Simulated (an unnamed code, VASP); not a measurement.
# MoS2 in two plane-wave programs

One calculation is typed for both programs; each brings its own data sets. How far apart do they land? The cell is taken from a series of runs on this material, whose earlier steps may have relaxed, scaled, displaced or heated it; both programs get it as it stands.

Main program and level: unnamed code; plane waves, with VASP 6.6.1 beside it; PBEsol.

## 1. The starting structure

The cell holds 3 atoms: 1 Mo and 2 S. Its edges and angles: a = 3.141 Å, b = 3.141 Å, c = 30.000 Å, α = 90.0°, β = 90.0°, γ = 120.0°. It derives from MoS2. Vacuum lies along c.

Structure file:

```xyz
3
Lattice="3.1406 0.0000 0.0000 -1.5703 2.7198 0.0000 0.0000 0.0000 30.0000" Properties=species:S:1:pos:R:3
Mo    0.0000    1.8132   10.0000
S     1.5703    0.9066   11.5584
S     1.5703    0.9066    8.4416
```

## 2. VASP: zone-centre phonons, PBEsol

Second derivatives magnify differences that forces hide, and they need a tight electronic threshold.

Lines of VASP's logs that name or quote its potential files are left out.

Input file INCAR:

```
SYSTEM = MoS2
PREC = Accurate
ENCUT = 500
EDIFF = 1E-08
NELM = 120
ISMEAR = 0
SIGMA = 0.01
LREAL = .FALSE.
ALGO = Normal
GGA = PS
NBANDS = 19
LASPH = .TRUE.
LORBIT = 11
LWAVE = .FALSE.
LCHARG = .FALSE.
ISIF = 2
IBRION = 8
LEPSILON = .TRUE.
GGA_COMPAT = .FALSE.
EFERMI = MIDGAP
NELMDL = -8
KPAR = 2
```

Input file POSCAR:

```
MoS2
1.0
    3.1406011151      0.0000000000      0.0000000000
   -1.5703005576      2.7198403489      0.0000000000
    0.0000000000      0.0000000000     30.0000000000
Mo S
1 2
Direct
    0.3333333333      0.6666666667      0.3333333333
    0.6666666666      0.3333333334      0.3852806502
    0.6666666666      0.3333333334      0.2813860163
```

Input file KPOINTS:

```
Automatic mesh
0
Gamma
12 12 1
0 0 0
```

PAW data sets: Mo_sv and S (PBE family, release 64).

Command:

```bash
> mpirun -np 2 vasp_std
```

Numbers of over 12 decimals in the logs are rounded to 6 here.

The program printed:

```text
[banner, memory and clock lines left out]
running    2 mpi-ranks, on    1 nodes
 distrk:  each k-point on    1 cores,    2 groups
 distr:  one band on    1 cores,    1 groups

 POSCAR found type information on POSCAR MoS
 POSCAR found :  2 types and       3 ions
|                                                                             |
|               ----> ADVICE to this user running VASP <----                  |
|                                                                             |
|     You enforced a specific xc type in the INCAR file but a different       |
|     [... a line on the potential file left out ...]
|     I HOPE YOU KNOW WHAT YOU ARE DOING!                                     |
|                                                                             |

 LDA part: xc-table for (Slater+PW92), standard interpolation
 POSCAR, INCAR and KPOINTS ok, starting setup
 FFT: planning ... GRIDC
 FFT: planning ... GRID_SOFT
 FFT: planning ... GRID
 WAVECAR not read
 entering main loop
       N       E                     dE             d eps       ncg     rms          rms(c)
DAV:   1     0.143021696436E+03    0.14302E+03   -0.12731E+04  1026   0.998E+02
DAV:   2    -0.123829132911E+02   -0.15540E+03   -0.15191E+03  1032   0.213E+02
DAV:   3    -0.247168847065E+02   -0.12334E+02   -0.12282E+02   964   0.556E+01
DAV:   4    -0.248853946469E+02   -0.16851E+00   -0.16821E+00   952   0.704E+00
DAV:   5    -0.248891032126E+02   -0.37086E-02   -0.37031E-02   946   0.104E+00
DAV:   6    -0.248892474466E+02   -0.14423E-03   -0.14423E-03   999   0.184E-01
DAV:   7    -0.248892528976E+02   -0.54511E-05   -0.54509E-05   979   0.322E-02
DAV:   8    -0.248892531891E+02   -0.29149E-06   -0.29136E-06   992   0.691E-03    0.260E+01
DAV:   9    -0.237955980175E+02    0.10937E+01   -0.99826E+00   772   0.199E+01    0.891E+00
DAV:  10    -0.236371984113E+02    0.15840E+00   -0.49851E+00   802   0.129E+01    0.614E+00
DAV:  11    -0.234285402243E+02    0.20866E+00   -0.10927E+00   814   0.646E+00    0.163E+00
DAV:  12    -0.234288844038E+02   -0.34418E-03   -0.41571E-02   884   0.124E+00    0.915E-01
DAV:  13    -0.234245036642E+02    0.43807E-02   -0.22536E-02   822   0.982E-01    0.134E-01
DAV:  14    -0.234242332762E+02    0.27039E-03   -0.79014E-04   814   0.198E-01    0.561E-02
[...]
DAV:  23    -0.234247208790E+02   -0.89194E-05   -0.25576E-07   746   0.133E-03    0.556E-04
DAV:  24    -0.234247250815E+02   -0.42026E-05   -0.10183E-07   868   0.719E-04    0.495E-04
DAV:  25    -0.234247271368E+02   -0.20553E-05   -0.36647E-08   774   0.477E-04    0.299E-04
DAV:  26    -0.234247279616E+02   -0.82477E-06   -0.74287E-09   742   0.260E-04    0.140E-04
DAV:  27    -0.234247280712E+02   -0.10957E-06    0.53531E-10   590   0.608E-05    0.935E-05
DAV:  28    -0.234247281651E+02   -0.93884E-07    0.31756E-10   568   0.694E-05    0.416E-05
DAV:  29    -0.234247281790E+02   -0.13894E-07    0.68999E-10   511   0.327E-05    0.164E-05
DAV:  30    -0.234247281826E+02   -0.36716E-08    0.72432E-10   442   0.179E-05
   1 F= -.23424728E+02 E0= -.23424728E+02  d E =0.000000E+00
 Linear response reoptimize wavefunctions to high precision
DAV:   1    -0.234247281838E+02   -0.11378E-08    0.72756E-10   538   0.104E-05
DAV:   2    -0.234247281838E+02   -0.16371E-10    0.72764E-10   508   0.341E-06
 Linear response G [H, r] |phi>, progress :
  Direction:   1
       N       E                     dE             d eps       ncg     rms
RMM:   1    -0.126205671118E+03   -0.12621E+03    0.20455E+02  1356   0.183E+02
RMM:   2    -0.117154264423E+03    0.90514E+01   -0.60105E+01  1182   0.436E+01
RMM:   3    -0.117792411519E+03   -0.63815E+00   -0.30565E+00  1340   0.103E+01
RMM:   4    -0.117814080222E+03   -0.21669E-01   -0.29106E-01  1434   0.241E+00
RMM:   5    -0.117813926636E+03    0.15359E-03   -0.27740E-02  1482   0.747E-01
RMM:   6    -0.117814025844E+03   -0.99208E-04   -0.32466E-03  1544   0.255E-01
RMM:   7    -0.117814001163E+03    0.24681E-04   -0.19580E-04  1569   0.525E-02
RMM:   8    -0.117814001073E+03    0.90193E-07   -0.22293E-05  1522   0.157E-02
[...]
RMM:   5    -0.156156475165E+00    0.14498E-01   -0.19708E-02  1132   0.719E-01    0.201E-01
RMM:   6    -0.153300375042E+00    0.28561E-02    0.37834E-03  1197   0.238E-01    0.152E-01
RMM:   7    -0.151705681104E+00    0.15947E-02   -0.10280E-03  1161   0.216E-01    0.574E-02
RMM:   8    -0.151818848689E+00   -0.11317E-03   -0.78147E-04  1219   0.678E-02    0.589E-02
RMM:   9    -0.151575354653E+00    0.24349E-03   -0.53542E-04  1208   0.683E-02    0.243E-02
RMM:  10    -0.151617121238E+00   -0.41767E-04   -0.38178E-05  1178   0.298E-02    0.156E-02
RMM:  11    -0.151639544582E+00   -0.22423E-04   -0.20812E-04  1210   0.120E-02    0.891E-03
RMM:  12    -0.151724318394E+00   -0.84774E-04   -0.57891E-04  1309   0.314E-02    0.548E-03
RMM:  13    -0.151718574556E+00    0.57438E-05   -0.26808E-04  1300   0.113E-02    0.329E-03
RMM:  14    -0.151744026343E+00   -0.25452E-04   -0.21947E-04  1335   0.762E-03    0.498E-03
RMM:  15    -0.151751929874E+00   -0.79035E-05   -0.39681E-04  1325   0.313E-03    0.157E-03
RMM:  16    -0.151740724445E+00    0.11205E-04   -0.23413E-04  1325   0.332E-03    0.274E-03
RMM:  17    -0.151727683581E+00    0.13041E-04   -0.15016E-04  1278   0.109E-03    0.811E-04
[...]
RMM:  14    -0.561835577167E+00   -0.13283E-06   -0.26561E-07  6274   0.928E-05    0.190E-06
RMM:  15    -0.561835618061E+00   -0.40894E-07   -0.15223E-07  6629   0.604E-05    0.176E-06
RMM:  16    -0.561835668628E+00   -0.50567E-07   -0.36999E-08  6258   0.437E-05    0.926E-07
RMM:  17    -0.561835691017E+00   -0.22389E-07   -0.44667E-08  6445   0.322E-05    0.909E-07
RMM:  18    -0.561835732758E+00   -0.41741E-07   -0.20967E-08  6194   0.272E-05    0.472E-07
RMM:  19    -0.561835707817E+00    0.24941E-07   -0.13097E-08  5432   0.233E-05    0.796E-07
RMM:  20    -0.561835728977E+00   -0.21160E-07   -0.11722E-08  5351   0.212E-05    0.185E-07
RMM:  21    -0.561835724650E+00    0.43268E-08   -0.19647E-09  4526   0.196E-05    0.370E-07
 first order change of Fermi-energy  -0.25228E-03
 force on displaced ion       1 direction 1 : -21.106   0.000   0.000
 Born effective charge ion    1 direction 1 :  -1.103   0.000   0.000
 Linear response progress:
  Degree of freedom:   2/  4
       N       E                     dE             d eps       ncg     rms          rms(c)
RMM:   1    -0.966058290340E+00   -0.96606E+00    0.41776E+00   838   0.204E+01
RMM:   2    -0.767150493894E+00    0.19891E+00   -0.28583E-01  1095   0.333E+00    0.205E-01
RMM:   3    -0.765477422369E+00    0.16731E-02   -0.66721E-03  1245   0.526E-01    0.127E-01
RMM:   4    -0.764163584451E+00    0.13138E-02   -0.57893E-04  1427   0.170E-01    0.603E-02
RMM:   5    -0.763808158186E+00    0.35543E-03    0.58662E-06  1564   0.487E-02    0.703E-03
RMM:   6    -0.763901263051E+00   -0.93105E-04    0.79273E-06  1292   0.148E-02    0.365E-03
RMM:   7    -0.763909716385E+00   -0.84533E-05    0.91606E-06  1443   0.521E-03    0.175E-03
RMM:   8    -0.763919772917E+00   -0.10057E-04    0.13096E-06  1395   0.242E-03    0.873E-04
RMM:   9    -0.763922852275E+00   -0.30794E-05    0.10857E-06  1510   0.104E-03    0.219E-04
RMM:  10    -0.763922175833E+00    0.67644E-06    0.21735E-06  1377   0.544E-04    0.104E-04
RMM:  11    -0.763922571659E+00   -0.39583E-06   -0.18079E-07  1382   0.322E-04    0.552E-05
RMM:  12    -0.763922386342E+00    0.18532E-06    0.37236E-07  1342   0.265E-04    0.343E-05
RMM:  13    -0.763922495656E+00   -0.10931E-06    0.29130E-08  1388   0.129E-04    0.249E-05
RMM:  14    -0.763922658953E+00   -0.16330E-06    0.23928E-07  1348   0.102E-04    0.126E-05
RMM:  15    -0.763922683839E+00   -0.24886E-07   -0.84381E-08  1416   0.643E-05    0.646E-06
RMM:  16    -0.763922703940E+00   -0.20101E-07    0.68074E-08  1378   0.617E-05    0.480E-06
RMM:  17    -0.763922680489E+00    0.23451E-07   -0.29800E-08  1365   0.394E-05    0.301E-06
RMM:  18    -0.763922673535E+00    0.69545E-08   -0.17712E-08  1329   0.395E-05    0.192E-06
 first order change of Fermi-energy  -0.17643E-03
 force on displaced ion       1 direction 3 :   0.000   0.000 -31.506
 Born effective charge ion    1 direction 3 :   0.000  -0.000  -0.093
 Linear response progress:
  Degree of freedom:   3/  4
       N       E                     dE             d eps       ncg     rms          rms(c)
RMM:   1    -0.104839163474E+00   -0.10484E+00   -0.12659E-01  6951   0.177E+00
RMM:   2    -0.906057905977E-01    0.14233E-01   -0.11468E-02  4744   0.552E-01    0.125E-01
RMM:   3    -0.909571147444E-01   -0.35132E-03   -0.47687E-04  4861   0.123E-01    0.709E-02
RMM:   4    -0.912048677247E-01   -0.24775E-03   -0.67114E-05  4926   0.492E-02    0.140E-02
RMM:   5    -0.911876661624E-01    0.17202E-04   -0.34574E-06  5255   0.107E-02    0.579E-03
RMM:   6    -0.911667498053E-01    0.20916E-04   -0.53763E-07  5110   0.397E-03    0.187E-03
RMM:   7    -0.911763369122E-01   -0.95871E-05   -0.83025E-08  5029   0.138E-03    0.513E-04
RMM:   8    -0.911760021242E-01    0.33479E-06    0.18023E-07  5349   0.335E-04    0.137E-04
RMM:   9    -0.911750700071E-01    0.93212E-06    0.26521E-08  5036   0.129E-04    0.212E-05
RMM:  10    -0.911751668507E-01   -0.96844E-07   -0.10582E-08  5250   0.493E-05    0.111E-05
RMM:  11    -0.911752389439E-01   -0.72093E-07    0.14462E-08  5268   0.296E-05    0.461E-06
RMM:  12    -0.911752749931E-01   -0.36049E-07    0.20331E-09  5292   0.245E-05    0.122E-06
RMM:  13    -0.911752724397E-01    0.25534E-08    0.94287E-09  5217   0.192E-05    0.634E-07
 first order change of Fermi-energy   0.12554E-03
 force on displaced ion       2 direction 1 : -10.071   0.000   0.000
 Born effective charge ion    2 direction 1 :   0.552   0.000   0.000
 Linear response progress:
  Degree of freedom:   4/  4
       N       E                     dE             d eps       ncg     rms          rms(c)
RMM:   1    -0.175486388127E+00   -0.17549E+00   -0.12094E-01  1793   0.188E+00
RMM:   2    -0.157997782081E+00    0.17489E-01   -0.14435E-02  1219   0.604E-01    0.366E-01
RMM:   3    -0.158096736415E+00   -0.98954E-04   -0.10966E-03  1153   0.182E-01    0.269E-01
RMM:   4    -0.158309272201E+00   -0.21254E-03   -0.45531E-04  1135   0.123E-01    0.608E-02
RMM:   5    -0.158243974217E+00    0.65298E-04   -0.20054E-04  1121   0.853E-02    0.286E-02
RMM:   6    -0.158258982679E+00   -0.15008E-04   -0.11532E-05  1196   0.215E-02    0.610E-03
RMM:   7    -0.158260960997E+00   -0.19783E-05   -0.73965E-07  1285   0.567E-03    0.308E-03
RMM:   8    -0.158263846438E+00   -0.28854E-05   -0.35558E-08  1250   0.136E-03    0.135E-03
RMM:   9    -0.158267478764E+00   -0.36323E-05   -0.77056E-09  1217   0.776E-04    0.559E-04
RMM:  10    -0.158270357557E+00   -0.28788E-05   -0.15306E-08  1283   0.420E-04    0.185E-04
RMM:  11    -0.158272929149E+00   -0.25716E-05   -0.22966E-08  1236   0.461E-04    0.196E-04
RMM:  12    -0.158274492626E+00   -0.15635E-05   -0.58427E-09  1273   0.269E-04    0.687E-05
RMM:  13    -0.158275452966E+00   -0.96034E-06    0.80162E-08  1267   0.165E-04    0.411E-05
RMM:  14    -0.158275571197E+00   -0.11823E-06    0.48871E-08  1317   0.119E-04    0.301E-05
RMM:  15    -0.158275589145E+00   -0.17947E-07    0.48029E-08  1354   0.103E-04    0.127E-05
RMM:  16    -0.158275630845E+00   -0.41701E-07    0.31507E-08  1401   0.547E-05    0.795E-06
RMM:  17    -0.158275650263E+00   -0.19418E-07    0.76426E-08  1349   0.446E-05    0.520E-06
RMM:  18    -0.158275641207E+00    0.90564E-08    0.58408E-09  1348   0.353E-05    0.301E-06
 first order change of Fermi-energy   0.13526E+01
 force on displaced ion       2 direction 3 :   0.000   0.000 -17.612
 Born effective charge ion    2 direction 3 :   0.000  -0.000   0.046
 Born effective charges drift removed
 Linear response finished
```

Hardware: 2 MPI ranks of Intel Xeon at 2.80GHz (Skylake/Cascade Lake), shared host.

(Continued in part 2 of 2.)

[Lines on the potential files, build, host, timing and source positions are cut from VASP's logs without a mark.]

[Logs are printed without paths, hosts, clocks, repeated set-up lines and the standing remarks that a program may print on its own settings, such as how far it seeks lower states.]

[Hosts, paths, dates, database ids (printed as entryN), source tags and the programs' standing remarks are cut or masked in the printed files.]

[VASP runs that did not converge can be left out without a line of their own.]
